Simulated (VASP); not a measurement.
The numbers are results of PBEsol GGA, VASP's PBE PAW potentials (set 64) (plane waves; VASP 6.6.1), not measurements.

The input files of a VASP run:

KPOINTS:
```
Automatic mesh
0
Gamma
5 5 5
0 0 0
```

INCAR:
```
SYSTEM  =  TlIO3
PREC  =  Accurate; ENCUT  =  520; LREAL  =  .False.
LASPH  =  .True.
EDIFF  =  1E-6; NELM  =  100; ALGO  =  Normal
LMAXMIX  =  4
ISMEAR  =  0; SIGMA  =  0.05
GGA  =  PS
IBRION  =  2; NSW  =  60; ISIF  =  3
EDIFFG  =  -0.02
LWAVE  =  .False.; LCHARG  =  .False.
```

**POSCAR**
```
TlIO3
1
    3.1135166271     1.7975893308     2.6143486073
   -3.1135166271     1.7975893308     2.6143486073
   -0.0000000000    -3.5951796343     2.6143485967
Tl I O
1 1 3
Direct
  0.0093780078   0.0093780078   0.0093780078
  0.4986159347   0.4986159347   0.4986159347
  0.9095819106   0.4600470735   0.4600470735
  0.4600470735   0.9095819106   0.4600470735
  0.4600470735   0.4600470735   0.9095819106
```

POTCAR, in this order: Tl_d I O (PBE.64 set). Program: vasp_std.

Output of the run:

### OSZICAR
```
       N       E                     dE             d eps       ncg     rms          rms(c)
DAV:   1     0.241629033136E+03    0.24163E+03   -0.20132E+04   906   0.152E+03
DAV:   2    -0.135390087841E+02   -0.25517E+03   -0.24983E+03  1108   0.324E+02
DAV:   3    -0.281610658917E+02   -0.14622E+02   -0.14582E+02  1021   0.803E+01
DAV:   4    -0.283599397629E+02   -0.19887E+00   -0.19864E+00  1106   0.965E+00
DAV:   5    -0.283628904415E+02   -0.29507E-02   -0.29479E-02  1000   0.112E+00    0.327E+01
DAV:   6    -0.229711554692E+02    0.53917E+01   -0.28141E+01  1004   0.329E+01    0.139E+01
DAV:   7    -0.229133788558E+02    0.57777E-01   -0.26844E+00  1042   0.103E+01    0.149E+01
DAV:   8    -0.228860690348E+02    0.27310E-01   -0.12374E-01  1085   0.227E+00    0.109E+01
DAV:   9    -0.228666210482E+02    0.19448E-01   -0.76042E-02  1164   0.186E+00    0.128E+00
DAV:  10    -0.228626035442E+02    0.40175E-02   -0.16173E-02  1062   0.825E-01    0.176E+00
DAV:  11    -0.228625616092E+02    0.41935E-04   -0.19266E-03  1049   0.262E-01    0.104E+00
DAV:  12    -0.228626205550E+02   -0.58946E-04   -0.99038E-05  1042   0.646E-02    0.409E-01
DAV:  13    -0.228625165595E+02    0.10400E-03   -0.38120E-04  1132   0.120E-01    0.343E-02
DAV:  14    -0.228625189866E+02   -0.24271E-05   -0.36446E-05  1028   0.348E-02    0.604E-02
DAV:  15    -0.228625175745E+02    0.14120E-05   -0.45450E-06   954   0.133E-02    0.450E-02
DAV:  16    -0.228625177085E+02   -0.13391E-06   -0.79144E-07   654   0.551E-03
   1 F= -.22862518E+02 E0= -.22862518E+02  d E =-.228625E+02
       N       E                     dE             d eps       ncg     rms          rms(c)
DAV:   1    -0.228626432570E+02   -0.12568E-03   -0.33956E-01   874   0.444E+00    0.715E-01
DAV:   2    -0.228624754093E+02    0.16785E-03   -0.10795E-02  1140   0.761E-01    0.126E-01
DAV:   3    -0.228623120260E+02    0.16338E-03   -0.44645E-04   923   0.153E-01    0.634E-02
DAV:   4    -0.228622816564E+02    0.30370E-04   -0.68084E-05  1126   0.660E-02    0.336E-02
DAV:   5    -0.228622769417E+02    0.47147E-05   -0.82980E-06   972   0.204E-02    0.233E-02
DAV:   6    -0.228622763930E+02    0.54869E-06   -0.10020E-06   717   0.721E-03
   2 F= -.22862276E+02 E0= -.22862276E+02  d E =0.241315E-03
       N       E                     dE             d eps       ncg     rms          rms(c)
DAV:   1    -0.228629282331E+02   -0.65129E-03   -0.11258E-01   874   0.256E+00    0.408E-01
DAV:   2    -0.228628739467E+02    0.54286E-04   -0.36080E-03  1140   0.440E-01    0.713E-02
DAV:   3    -0.228628228063E+02    0.51140E-04   -0.14061E-04   923   0.865E-02    0.370E-02
DAV:   4    -0.228628146288E+02    0.81775E-05   -0.24415E-05  1126   0.392E-02    0.182E-02
DAV:   5    -0.228628147164E+02   -0.87521E-07   -0.26380E-06   792   0.118E-02
   3 F= -.22862815E+02 E0= -.22862815E+02  d E =-.297008E-03
       N       E                     dE             d eps       ncg     rms          rms(c)
DAV:   1    -0.228636387110E+02   -0.82408E-03   -0.14767E-01   874   0.282E+00    0.186E-01
DAV:   2    -0.228633862468E+02    0.25246E-03   -0.37165E-03  1133   0.456E-01    0.741E-02
DAV:   3    -0.228633104971E+02    0.75750E-04   -0.13392E-04  1028   0.969E-02    0.414E-02
DAV:   4    -0.228632949929E+02    0.15504E-04   -0.43650E-05  1098   0.455E-02    0.299E-02
DAV:   5    -0.228632927857E+02    0.22072E-05   -0.59660E-06  1035   0.194E-02    0.269E-02
DAV:   6    -0.228632929008E+02   -0.11508E-06   -0.87691E-07   696   0.758E-03
   4 F= -.22863293E+02 E0= -.22863293E+02  d E =-.478184E-03
       N       E                     dE             d eps       ncg     rms          rms(c)
DAV:   1    -0.228670713213E+02   -0.37785E-02   -0.13283E+00   874   0.847E+00    0.555E-01
DAV:   2    -0.228647702991E+02    0.23010E-02   -0.34365E-02  1133   0.138E+00    0.214E-01
DAV:   3    -0.228640836310E+02    0.68667E-03   -0.12322E-03  1028   0.293E-01    0.130E-01
DAV:   4    -0.228639390623E+02    0.14457E-03   -0.38916E-04  1098   0.135E-01    0.830E-02
DAV:   5    -0.228639114834E+02    0.27579E-04   -0.57458E-05  1130   0.606E-02    0.747E-02
DAV:   6    -0.228639099333E+02    0.15501E-05   -0.93457E-06  1063   0.240E-02    0.296E-02
DAV:   7    -0.228639098930E+02    0.40276E-07   -0.19994E-06   759   0.104E-02
   5 F= -.22863910E+02 E0= -.22863910E+02  d E =-.109518E-02
       N       E                     dE             d eps       ncg     rms          rms(c)
DAV:   1    -0.228651693594E+02   -0.12594E-02   -0.27381E-01   874   0.366E+00    0.260E-01
DAV:   2    -0.228646182747E+02    0.55108E-03   -0.47932E-03  1119   0.533E-01    0.124E-01
DAV:   3    -0.228643050226E+02    0.31325E-03   -0.24412E-04  1105   0.140E-01    0.815E-02
DAV:   4    -0.228642232401E+02    0.81782E-04   -0.12588E-04  1112   0.966E-02    0.285E-02
DAV:   5    -0.228642225129E+02    0.72718E-06   -0.91544E-06  1000   0.228E-02
   6 F= -.22864223E+02 E0= -.22864223E+02  d E =-.312620E-03
       N       E                     dE             d eps       ncg     rms          rms(c)
DAV:   1    -0.228642461085E+02   -0.22868E-04   -0.54401E-03   888   0.516E-01    0.366E-02
DAV:   2    -0.228642353320E+02    0.10777E-04   -0.97578E-05  1119   0.765E-02    0.171E-02
DAV:   3    -0.228642292402E+02    0.60918E-05   -0.47918E-06  1026   0.199E-02    0.116E-02
DAV:   4    -0.228642276272E+02    0.16129E-05   -0.23527E-06   882   0.139E-02    0.315E-03
DAV:   5    -0.228642276537E+02   -0.26452E-07   -0.35629E-07   563   0.468E-03
   7 F= -.22864228E+02 E0= -.22864228E+02  d E =-.317761E-03
       N       E                     dE             d eps       ncg     rms          rms(c)
DAV:   1    -0.228655647271E+02   -0.13371E-02   -0.17389E-01   958   0.276E+00    0.445E-01
DAV:   2    -0.228645388774E+02    0.10258E-02   -0.44424E-03  1084   0.504E-01    0.114E-01
DAV:   3    -0.228642810403E+02    0.25784E-03   -0.30324E-04   993   0.137E-01    0.702E-02
DAV:   4    -0.228642118184E+02    0.69222E-04   -0.11899E-04  1098   0.895E-02    0.232E-02
DAV:   5    -0.228642114655E+02    0.35297E-06   -0.11869E-05  1007   0.249E-02    0.297E-02
DAV:   6    -0.228642114311E+02    0.34343E-07   -0.82751E-07   717   0.769E-03
   8 F= -.22864211E+02 E0= -.22864211E+02  d E =0.162226E-04
       N       E                     dE             d eps       ncg     rms          rms(c)
DAV:   1    -0.228646852850E+02   -0.47382E-03   -0.48243E-02   951   0.146E+00    0.238E-01
DAV:   2    -0.228643988825E+02    0.28640E-03   -0.12247E-03  1098   0.266E-01    0.595E-02
DAV:   3    -0.228643260211E+02    0.72861E-04   -0.87582E-05  1007   0.737E-02    0.350E-02
DAV:   4    -0.228643055617E+02    0.20459E-04   -0.31602E-05  1091   0.464E-02    0.122E-02
DAV:   5    -0.228643049030E+02    0.65870E-06   -0.31770E-06   932   0.130E-02
   9 F= -.22864305E+02 E0= -.22864305E+02  d E =-.772493E-04
```

OUTCAR:
```
------------------------ aborting loop because EDIFF is reached ----------------------------------------
  FORCE on cell =-STRESS in cart. coord.  units (eV):
  Direction    XX          YY          ZZ          XY          YZ          ZX
  --------------------------------------------------------------------------------------
  Total        0.0313006      0.0313006      0.0084685     -0.0000000     -0.0000000     -0.0000000
  in kB        0.5741020      0.5741020      0.1553253     -0.0000000     -0.0000000     -0.0000000
  external PRESSURE =       0.4345097 kB  Pullay stress =       0.0000000 kB
  volume of cell :       87.35
      direct lattice vectors                 reciprocal lattice vectors
     3.098604747  1.788979953  2.626338633     0.161362949  0.093162942  0.126919415
    -3.098604747  1.788979953  2.626338633    -0.161362949  0.093162942  0.126919415
    -0.000000000 -3.577960879  2.626338625     0.000000000 -0.186325885  0.126919381
 POSITION                                       TOTAL-FORCE (eV/Angst)
 -----------------------------------------------------------------------------------
     -0.00000     -0.00000      0.05652         0.000000      0.000000     -0.013891
     -0.00000     -0.00000      3.93663         0.000000      0.000000     -0.000261
      1.40347      0.81029      4.80846        -0.003700     -0.002136      0.004717
     -1.40347      0.81029      4.80846         0.003700     -0.002136      0.004717
     -0.00000     -1.62059      4.80846         0.000000      0.004272      0.004717
 -----------------------------------------------------------------------------------
    total drift:                                0.000000      0.000011     -0.000575
  FREE ENERGIE OF THE ION-ELECTRON SYSTEM (eV)
  ---------------------------------------------------
  free  energy   TOTEN  =       -22.8643049030 eV

  energy  without entropy=      -22.8643049030  energy(sigma->0) =      -22.86430490

 reached required accuracy - stopping structural energy minimisation
```
(Selected blocks of OUTCAR.)

File CONTCAR:
```
TlIO3
   1.00000000000000
     3.0986047470951119    1.7889799530232036    2.6263386328707492
    -3.0986047470951119    1.7889799530232036    2.6263386328707492
    -0.0000000000000000   -3.5779608786055119    2.6263386253286178
  Tl              I               O
     1     1     3
Direct
     0.0071730888560840    0.0071730888560840    0.0071730888555522
     0.4996350755472446    0.4996350755472446    0.4996350755476742
     0.9122445851459046    0.4593086252754943    0.4593086252755465
     0.4593086252754943    0.9122445851459046    0.4593086252755465
     0.4593086252752700    0.4593086252752700    0.9122445851456782
```

File OUTCAR:
```
 val. band max:        3.3759120850   @ k =  -0.4000   0.4000   0.4000

 cond. band min:       6.2710615654   @ k =   0.4000   0.4000   0.4000


 Fermi energy:         3.6259737589

 k-point     1 :       0.0000    0.0000    0.0000
  band No.  band energies     occupation
      1     -16.6828      2.00000
      2     -13.5867      2.00000
      3     -13.5867      2.00000
      4      -5.8876      2.00000
      5      -5.4649      2.00000
      6      -5.4649      2.00000
      7      -5.4179      2.00000
      8      -5.4179      2.00000
      9      -5.4091      2.00000
     10      -2.9613      2.00000
     11      -2.9157      2.00000
     12      -2.9157      2.00000
     13       0.5359      2.00000
     14       1.7188      2.00000
     15       1.7188      2.00000
     16       1.9009      2.00000
     17       1.9402      2.00000
     18       1.9402      2.00000
     19       2.2612      2.00000
     20      10.0160      0.00000
     21      10.2154      0.00000
     22      10.2154      0.00000
     23      10.5362      0.00000

 k-point     2 :       0.2000   -0.0000    0.0000
  band No.  band energies     occupation
      1     -16.6104      2.00000
      2     -13.6984      2.00000
      3     -13.5839      2.00000
      4      -6.3169      2.00000
      5      -5.4736      2.00000
      6      -5.4443      2.00000
      7      -5.4215      2.00000
      8      -5.4193      2.00000
      9      -5.4112      2.00000
     10      -3.0869      2.00000
     11      -2.8645      2.00000
     12      -1.9271      2.00000
     13       0.2394      2.00000
     14       1.5439      2.00000
     15       1.7130      2.00000
     16       1.9495      2.00000
     17       2.0031      2.00000
     18       2.2691      2.00000
     19       2.4393      2.00000
     20       9.1031      0.00000
     21       9.4252      0.00000
     22      10.0545      0.00000
     23      10.0849      0.00000

 k-point     3 :       0.4000   -0.0000    0.0000
...
```

The band edges printed are the extremes on the 5×5×5 mesh only. This mesh has no points on the zone boundary at 0.5, near which both edges lie, so the gap between them is an upper bound to this functional's gap.

Unless said otherwise, spin-orbit coupling is left out, though it shifts the bands of the heavy elements here.

The structure comes from a computed database's TlIO3 entry (R3m); how it stands against other phases isn't given here. This run relaxes it. Symmetry was kept, so distortions that lower it aren't found. The start is the result of an earlier pass.
